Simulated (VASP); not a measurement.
Computed with optB88-vdW, VASP's PBE PAW potentials (set 64) (plane waves; VASP).

VASP input:

INCAR:
```
! general
SYSTEM   = Sc
PREC     = Accurate
ENCUT    = 520
LREAL    = .FALSE.
LASPH    = .TRUE.
ICHARG   = 11

! electronic loop
EDIFF    = 1E-7
NELM     = 100
ALGO     = Normal
LMAXMIX  = 4

! smearing
ISMEAR   = 0
SIGMA    = 0.05

! functional
GGA      = BO
LUSE_VDW = .TRUE.
AGGAC    = 0.0
PARAM1   = 0.1833333333
PARAM2   = 0.22

! output
LWAVE    = .FALSE.
LCHARG   = .FALSE.
LORBIT   = 11
```

### KPOINTS
```
k-points along high-symmetry lines
10
Line-mode
Reciprocal
  0.000000   0.000000   0.000000 ! GAMMA
  0.000000   0.500000   0.000000 ! M

  0.000000   0.500000   0.000000 ! M
 -0.333333   0.666667   0.000000 ! K

 -0.333333   0.666667   0.000000 ! K
  0.000000   0.000000   0.000000 ! GAMMA

  0.000000   0.000000   0.000000 ! GAMMA
  0.000000   0.000000   0.500000 ! A

  0.000000   0.000000   0.500000 ! A
  0.000000   0.500000   0.500000 ! L

  0.000000   0.500000   0.500000 ! L
 -0.333333   0.666667   0.500000 ! H

 -0.333333   0.666667   0.500000 ! H
  0.000000   0.000000   0.500000 ! A

  0.000000   0.500000   0.500000 ! L
  0.000000   0.500000   0.000000 ! M

 -0.333333   0.666667   0.500000 ! H
 -0.333333   0.666667   0.000000 ! K
```

**POSCAR**
```
Sc
1.0
  1.6466220650  -2.8520329922   0.0000000000
  1.6466220650   2.8520329922   0.0000000000
  0.0000000000   0.0000000000   5.0929517222
Sc
2
Direct
  0.3333330000   0.6666670000   0.2500000000
  0.6666670000   0.3333330000   0.7500000000
```

POTCAR, in this order: Sc_sv (PBE.64 set). Program: vasp_std. Read from the step before: CHGCAR.

Output of the run:

File OSZICAR:
```
       N       E                     dE             d eps       ncg     rms          rms(c)
DAV:   1     0.397236600100E+03    0.39724E+03   -0.11424E+04  2716   0.159E+03
DAV:   2     0.146444455512E+02   -0.38259E+03   -0.37755E+03  3522   0.656E+02
DAV:   3    -0.672709797069E+01   -0.21372E+02   -0.20589E+02  4449   0.181E+02
DAV:   4    -0.714442158688E+01   -0.41732E+00   -0.39995E+00  3980   0.240E+01
DAV:   5    -0.715669881009E+01   -0.12277E-01   -0.12244E-01  4484   0.327E+00
DAV:   6    -0.715683291621E+01   -0.13411E-03   -0.13410E-03  4127   0.370E-01
DAV:   7    -0.715683684690E+01   -0.39307E-05   -0.39310E-05  4505   0.584E-02
DAV:   8    -0.715683693582E+01   -0.88924E-07   -0.88489E-07  4194   0.967E-03
   1 F= -.71568369E+01 E0= -.71540061E+01  d E =-.566158E-02
```

OUTCAR:
```
 val. band max:        3.7929471684   @ k =  -0.2963   0.5926   0.5000

 cond. band min:       3.8171661997   @ k =   0.0000   0.5000   0.5000



 k-point     1 :       0.0000    0.0000    0.0000
  band No.  band energies     occupation
      1     -45.5174      2.00000
      2     -45.4337      2.00000
      3     -24.4732      2.00000
      4     -24.0989      2.00000
      5     -24.0989      2.00000
      6     -24.0232      2.00000
      7     -24.0232      2.00000
      8     -23.9858      2.00000
      9      -1.3772      2.00000
     10       2.0819      2.00000
     11       4.5647      0.00000
     12       5.3035      0.00000
     13       5.3035      0.00000
     14       5.6185      0.00000
     15       5.7771      0.00000

 k-point     2 :       0.0000    0.0556    0.0000
  band No.  band energies     occupation
      1     -45.5158      2.00000
      2     -45.4332      2.00000
      3     -24.4687      2.00000
      4     -24.1073      2.00000
      5     -24.1019      2.00000
      6     -24.0321      2.00000
      7     -24.0242      2.00000
      8     -23.9880      2.00000
      9      -1.3083      2.00000
     10       2.1385      2.00000
     11       4.4875      0.00000
     12       5.1680      0.00000
     13       5.3536      0.00000
     14       5.7121      0.00000
     15       5.7435      0.00000

 k-point     3 :       0.0000    0.1111    0.0000
  band No.  band energies     occupation
      1     -45.5110      2.00000
      2     -45.4318      2.00000
      3     -24.4556      2.00000
      4     -24.1314      2.00000
      5     -24.1104      2.00000
      6     -24.0574      2.00000
      7     -24.0272      2.00000
      8     -23.9945      2.00000
      9      -1.1044      2.00000
     10       2.3001      2.00000
     11       4.2873      0.00000
     12       4.9050      0.00000
     13       5.5017      0.00000
     14       5.6134      0.00000
     15       5.8504      0.00000

...
```

The density is held fixed in this step, so its total energy and stress have no physical meaning. Sc is a metal: the "val. band max" and "cond. band min" above are only the sampled levels next to the Fermi level, not the edges of a gap. The Fermi level itself should be taken from the self-consistent run on a full mesh, not from this path.

The compound is Sc in the hcp structure. It was relaxed first.
